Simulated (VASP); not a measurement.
# CsBeH3 (P1) in VASP: notebook

CsBeH3 is run at these levels: PBE+D3(BJ); tasks: single point, molecular dynamics.

All numbers are computed with VASP 6.6.1; they aren't measurements. Logs are shortened: lines on timing, memory, paths and dates and some standing lists are left out, and cuts for length are marked.

### Step 1. The cell of the first run

The typed cell holds 10 atoms: a = 5.081 Å, b = 5.930 Å, c = 8.082 Å, α = 86.98°, β = 107.25°, γ = 93.19°.

### Step 2. Single point, PBE+D3(BJ)

INCAR

```
SYSTEM = CsBeH3
  ALGO = Normal
  EDIFF = 1E-7
  ENCUT = 520
  GGA = PE
  ISIF = 2
  ISMEAR = 0
  IVDW = 12
  LASPH = .TRUE.
  LCHARG = .TRUE.
  LELF = .TRUE.
  LREAL = .FALSE.
  LVHAR = .TRUE.
  LWAVE = .FALSE.
  NBANDS = 25
  NELM = 100
  PREC = Accurate
  SIGMA = 0.1
```

KPOINTS

```
k-points
0
G
  3 3 2
  0 0 0
```

POSCAR

```
CsBeH3
1.0
    5.0785290000     -0.1417900000      0.0068210000
   -0.1651300000      5.9270670000      0.1138620000
   -2.4016500000      0.2104750000      7.7143770000
H Cs Be
6 2 2
Direct
    0.8734355702      0.2229534058      0.6335130336
    0.0782341199      0.7251869874      0.3607362104
    0.7318810459      0.4373371685      0.8580245371
    0.3548714584      0.9583575670      0.1767607303
    0.2779819241      0.5495508066      0.1562542162
    0.7046339637      0.0295194772      0.8313107520
    0.2038208888      0.7574110861      0.7519397090
    0.8004213517      0.2437121691      0.2250689551
    0.7684767198      0.2406823032      0.7668092513
    0.2331316065      0.7552277107      0.2334219694
```

Potentials or basis: VASP PAW PBE potentials, release 64 (H, Cs_sv, Be).

The run is started by

```
> cat potpaw_PBE.64/H/POTCAR potpaw_PBE.64/Cs_sv/POTCAR potpaw_PBE.64/Be/POTCAR > POTCAR
> mpirun -np 1 vasp_std > vasp.out
```

OUTCAR:

```text
SYSTEM = CsBeH3
   EDIFF = 1E-7
   ENCUT = 520
   GGA = PE
   ISIF = 2
   ISMEAR = 0
   IVDW = 12
   LASPH = .TRUE.
   LREAL = .FALSE.
   NELM = 100
   PREC = Accurate
 IVDW          = 12

 ion  position               nearest neighbor table
   1  0.873  0.223  0.634-   9 1.35
   2  0.078  0.725  0.361-  10 1.47
   3  0.732  0.437  0.858-   9 1.46
   4  0.355  0.958  0.177-  10 1.44
   5  0.278  0.550  0.156-  10 1.46
   6  0.705  0.030  0.831-   9 1.39
   7  0.204  0.757  0.752-
   8  0.800  0.244  0.225-
   9  0.768  0.241  0.767-   1 1.35   6 1.39   3 1.46
  10  0.233  0.755  0.233-   4 1.44   5 1.46   2 1.47

  LATTYP: Found a triclinic cell.
 ALAT       =    10.7463290474
 B/A-ratio  =     0.4727672607
 C/A-ratio  =     1.5579823877
 COS(alpha) =     0.0025249808
 COS(beta)  =     0.6736877067
 COS(gamma) =     0.6957484497

  Lattice vectors:

 A1 = (   7.4801790000,  -0.3522650000,  -7.7075560000)
 A2 = (   5.0785290000,  -0.1417900000,   0.0068210000)
 A3 = (  -0.1100990000,  -6.2062270000, -15.5494370000)

Analysis of symmetry for initial positions (statically):
=====================================================================
 Subroutine PRICEL returns:
 Original cell was already a primitive cell.

 Routine SETGRP: Setting up the symmetry group for a
 triclinic supercell.

 Subroutine GETGRP returns: Found  1 space group operations
 (whereof  1 operations were pure point group operations)
 out of a pool of  2 trial point group operations.

The static configuration has the point symmetry C_1 .

Analysis of symmetry for dynamics (positions and initial velocities):
=====================================================================
 Subroutine PRICEL returns:
 Original cell was already a primitive cell.

 Routine SETGRP: Setting up the symmetry group for a
 triclinic supercell.

 Subroutine GETGRP returns: Found  1 space group operations
 (whereof  1 operations were pure point group operations)
 out of a pool of  2 trial point group operations.

The dynamic configuration has the point symmetry C_1 .

 Subroutine INISYM returns: Found  1 space group operations
 (whereof  1 operations are pure point group operations),
 and found     1 'primitive' translations

[... 98 lines left out ...]
   NSW    =      0    number of steps for IOM
   IBRION =     -1    ionic relax: 0-MD 1-quasi-New 2-CG
   NFREE  =      0    steps in history (QN), initial steepest desc. (CG)
   ISIF   =      2    stress and relaxation
   ISYM   =      2    0-nonsym 1-usesym 2-fastsym
   POTIM  = 0.5000    time-step for ionic-motion
   TEBEG  =    0.0;   TEEND  =   0.0 temperature during run
   PSTRESS=    0.0 pullay stress
   NELECT =      28.0000    total number of electrons
   NUPDOWN=      -1.0000    fix difference up-down
   EMIN   =  10.00;   EMAX   =-10.00  energy-range for DOS
   EFERMI =   0.00;   METHOD = LEGACY
   ISMEAR =     0;   SIGMA  =   0.10  broadening in eV -4-tet -1-fermi 0-gaus
   EFERMI_NEDOS =   21; number of points for ismear=-14 and -15
   IALGO  =     38    algorithm
   IMIX   =      4    mixing-type and parameters
     AMIX     =   0.40;   BMIX     =  1.00
     AMIX_MAG =   1.60;   BMIX_MAG =  1.00
  volume/ion in A,a.u.               =      23.20       156.59
  Fermi-wavevector in a.u.,A,eV,Ry     =   0.808982  1.528753  8.904347  0.654451
  Thomas-Fermi vector in A             =   1.917888
   LORBIT       =      0    0 simple, 1 ext, 2 COOP (PROOUT), +10 PAW based schemes
   GGA     = PE    functional components
   LHFCALC =     F    Hartree Fock is set to
   AEXX    =    0.0000 exact exchange contribution
   IVDW    =    12    specifies the selected vdW correction
   LEPSILON=     F    determine dielectric tensor
   LRPA    =     F    only Hartree local field effects (RPA)
 non-spin polarized calculation
 Gauss-broadening in eV      SIGMA  =   0.10
  energy-cutoff  :      520.00
  volume of cell :      232.04
 maximum number of plane-waves:      6262
 NGX is ok and might be reduce to    40
   NGX = 19   NGY = 23   NGZ = 31

 number of electron      28.0000003 magnetization

 Free energy of the ion-electron system (eV)
  ---------------------------------------------------
  ext. energy  EPLUGINS =         0.00000000
  ---------------------------------------------------
  free energy    TOTEN  =       -30.43934817 eV

  energy without entropy =      -30.43934817  energy(sigma->0) =      -30.43934817

 E-fermi :  -1.8234     XC(G=0):  -6.3264

 val. band max:       -2.3117317349   @ k =   0.0000   0.0000   0.0000
 cond. band min:       0.9353154005   @ k =   0.3333  -0.0000   0.5000
 fundamental gap:      3.2470471354
 Fermi energy:        -1.8234217263

 k-point     1 :       0.0000    0.0000    0.0000
  band No.  band energies     occupation
      1     -22.2947      2.00000
      2     -22.0539      2.00000
      3      -9.2141      2.00000
      4      -9.1834      2.00000
      5      -9.0533      2.00000
      6      -8.9289      2.00000
[... 269 lines left out ...]
     24       5.3237      0.00000
     25       5.7434      0.00000

------------------------ aborting loop because EDIFF is reached ----------------------------------------

 Edisp (eV)   -0.73456

 E8    (eV) :    -0.3319

  FORCE on cell =-STRESS in cart. coord.  units (eV):
  Direction    XX          YY          ZZ          XY          YZ          ZX
  --------------------------------------------------------------------------------------
  -------------------------------------------------------------------------------------
  Total      -0.82986    -1.42782    -1.32406     1.09288    -0.47572     0.57128
  in kB      -5.72994    -9.85862    -9.14224     7.54596    -3.28472     3.94450
  external pressure =       -8.24 kB  Pullay stress =        0.00 kB

 VOLUME and BASIS-vectors are now :
 -----------------------------------------------------------------------------
  energy-cutoff  :      520.00
  volume of cell :      232.04
      direct lattice vectors                 reciprocal lattice vectors
     5.078529000 -0.141790000  0.006821000     0.196945590  0.004311366  0.061195731
    -0.165130000  5.927067000  0.113862000     0.004720080  0.168909317 -0.003138971
    -2.401650000  0.210475000  7.714377000    -0.000243805 -0.002496865  0.129620317

 POSITION                                       TOTAL-FORCE (eV/Angst)
 -----------------------------------------------------------------------------------
      2.87747      1.33095      4.91850         0.513819      0.311871     -0.527590
     -0.58880      4.36306      2.86596         0.423221      0.277629     -0.404599
      1.58399      2.66895      6.67391         0.209792     -0.329431     -0.516631
      1.21945      5.66714      1.47514        -0.640896     -0.357826      0.178390
      0.94572      3.25070      1.26987        -0.141026      0.363955      0.184758
      1.57711      0.25002      6.42121        -0.102106     -0.099891      0.222247
     -0.89586      4.61859      5.88838        -0.129224     -0.084235      0.104103
      3.48418      1.37838      1.76948         0.167295      0.153448      0.070118
      2.02138      1.47897      5.94810        -0.508066      0.184369      0.742570
      0.49866      4.49236      1.88829         0.207193     -0.419890     -0.053365
 -----------------------------------------------------------------------------------
    total drift:                               -0.000223     -0.000075     -0.000081

  FREE ENERGIE OF THE ION-ELECTRON SYSTEM (eV)
  ---------------------------------------------------
  free  energy   TOTEN  =       -31.1739115698 eV

  energy  without entropy=      -31.1739115698  energy(sigma->0) =      -31.17391157
```

stdout:

```text
POSCAR found type information on POSCAR H CsBe
 POSCAR found :  3 types and      10 ions
 scaLAPACK will be used
 LDA part: xc-table for (Slater+PW92), standard interpolation
 POSCAR, INCAR and KPOINTS ok, starting setup
 FFT: planning ... GRIDC
 FFT: planning ... GRID_SOFT
 FFT: planning ... GRID
 WAVECAR not read
 entering main loop
```

It took 55 s on 1 thread of Intel Xeon 6975P-C (Granite Rapids), shared host; peak memory 0.33 GiB.

What came out:

| Quantity | Value |
| --- | --- |
| Free energy | -31.1739 eV |
| Pressure | -0.8 GPa |
| Largest force | 0.918 eV/Å |
| Band gap on the k mesh | 3.25 eV, indirect (least direct gap 3.52 eV) |
| Dispersion energy per atom | -0.073 eV |

Forces on the atoms (eV/Å):
```
H    0.514  0.312 -0.528
H    0.423  0.278 -0.405
H    0.210 -0.329 -0.517
H   -0.641 -0.358  0.178
H   -0.141  0.364  0.185
H   -0.102 -0.100  0.222
Cs  -0.129 -0.084  0.104
Cs   0.167  0.153  0.070
Be  -0.508  0.184  0.743
Be   0.207 -0.420 -0.053
```

Stress tensor (GPa, compression positive):
```
-0.57  0.75  0.39
 0.75 -0.99 -0.33
 0.39 -0.33 -0.91
```

Levels at points of the mesh, in eV from the valence-band top:
```tsv
k point	band 12	band 13	band 14	band 15	band 16	band 17
(0.00, 0.00, 0.00)	-0.52	-0.27	0.00	4.28	4.76	5.29
(0.00, 0.00, 0.50)	-0.67	-0.29	-0.03	4.09	4.75	5.45
```

Caveat: the k points lie up to 0.43 Å⁻¹ apart; spin-orbit coupling is left out, which moves the levels of the heavy elements. A k mesh can miss the band edges.

(Continued in part 2 of 2.)
